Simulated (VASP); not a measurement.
OSZICAR of a VASP run on EuO (rock salt):

**OSZICAR**
```
       N       E                     dE             d eps       ncg     rms          rms(c)
DAV:   1     0.104864736197E+03    0.10486E+03   -0.63604E+03   654   0.121E+03
DAV:   2    -0.157053801656E+01   -0.10644E+03   -0.10027E+03   973   0.344E+02
DAV:   3    -0.116518830733E+02   -0.10081E+02   -0.99651E+01   987   0.100E+02
DAV:   4    -0.118130654800E+02   -0.16118E+00   -0.16081E+00  1002   0.113E+01
DAV:   5    -0.118142345598E+02   -0.11691E-02   -0.11687E-02   954   0.847E-01    0.137E+01
DAV:   6    -0.100022850709E+02    0.18119E+01   -0.14104E+01  1000   0.288E+01    0.142E+01
DAV:   7    -0.986113395511E+01    0.14115E+00   -0.74585E-01  1006   0.765E+00    0.837E+00
DAV:   8    -0.985785892061E+01    0.32750E-02   -0.96364E-02   975   0.408E+00    0.652E-01
DAV:   9    -0.985726442840E+01    0.59449E-03   -0.25155E-03   854   0.556E-01    0.114E-01
DAV:  10    -0.985754748892E+01   -0.28306E-03   -0.56454E-04   967   0.297E-01    0.881E-02
DAV:  11    -0.985755773731E+01   -0.10248E-04   -0.50316E-05   988   0.913E-02    0.226E-02
DAV:  12    -0.985756164118E+01   -0.39039E-05   -0.55383E-06   735   0.221E-02    0.208E-03
DAV:  13    -0.985756170786E+01   -0.66682E-07   -0.67960E-08   481   0.401E-03
   1 F= -.98575617E+01 E0= -.98575617E+01  d E =-.985756E+01
       N       E                     dE             d eps       ncg     rms          rms(c)
DAV:   1    -0.123848339677E+02   -0.25273E+01   -0.47424E+01   857   0.760E+01    0.174E+01
DAV:   2    -0.104486910010E+02    0.19361E+01   -0.13768E+01   935   0.287E+01    0.339E+00
DAV:   3    -0.100873928522E+02    0.36130E+00   -0.12056E+00   985   0.129E+01    0.291E+00
DAV:   4    -0.997541556409E+01    0.11198E+00   -0.26219E-01   974   0.794E+00    0.166E+00
DAV:   5    -0.997388390457E+01    0.15317E-02   -0.55769E-02   977   0.220E+00    0.372E-01
DAV:   6    -0.997220360233E+01    0.16803E-02   -0.11928E-02   998   0.116E+00    0.574E-02
DAV:   7    -0.997222769306E+01   -0.24091E-04   -0.25219E-04   765   0.173E-01    0.283E-02
DAV:   8    -0.997223016706E+01   -0.24740E-05   -0.14013E-05   928   0.411E-02    0.119E-02
DAV:   9    -0.997222947823E+01    0.68883E-06   -0.10830E-06   409   0.106E-02
   2 F= -.99722295E+01 E0= -.99722295E+01  d E =-.114668E+00
       N       E                     dE             d eps       ncg     rms          rms(c)
DAV:   1    -0.102273202519E+02   -0.25509E+00   -0.42594E+00   877   0.222E+01    0.528E+00
DAV:   2    -0.100465257090E+02    0.18079E+00   -0.11890E+00   933   0.877E+00    0.106E+00
DAV:   3    -0.100170553329E+02    0.29470E-01   -0.11984E-01   962   0.402E+00    0.111E+00
DAV:   4    -0.100069565197E+02    0.10099E-01   -0.23602E-02   961   0.217E+00    0.404E-01
DAV:   5    -0.100069018887E+02    0.54631E-04   -0.77878E-04   845   0.287E-01    0.114E-01
DAV:   6    -0.100068976782E+02    0.42105E-05   -0.50403E-05   987   0.865E-02    0.132E-02
DAV:   7    -0.100068978980E+02   -0.21980E-06   -0.49147E-06   953   0.222E-02
   3 F= -.10006898E+02 E0= -.10006898E+02  d E =-.149336E+00
```

Question: Which electronic solver shows in the log?

Answer: It is blocked Davidson (ALGO = Normal, or the opening steps of other solvers). The INCAR had ALGO = Normal.

Question: Can the final energy be trusted as converged?

Answer: Self-consistency was reached. It stopped with EDIFF = 1E-6, NELM = 100, NSW = 60 and EDIFFG = -0.01 after 3 ionic steps (rev-vdW-DF2, plane waves, VASP's PBE PAW potentials (set 64)). The 4f electrons are frozen in the core of the lanthanide potential, so 4f levels, which can set the real gap, and their magnetism are missing. Energy and stress use the plane-wave basis of the starting cell.

The compound is EuO in the rock salt structure. This run relaxes it. Symmetry was kept, so distortions that lower it aren't found.
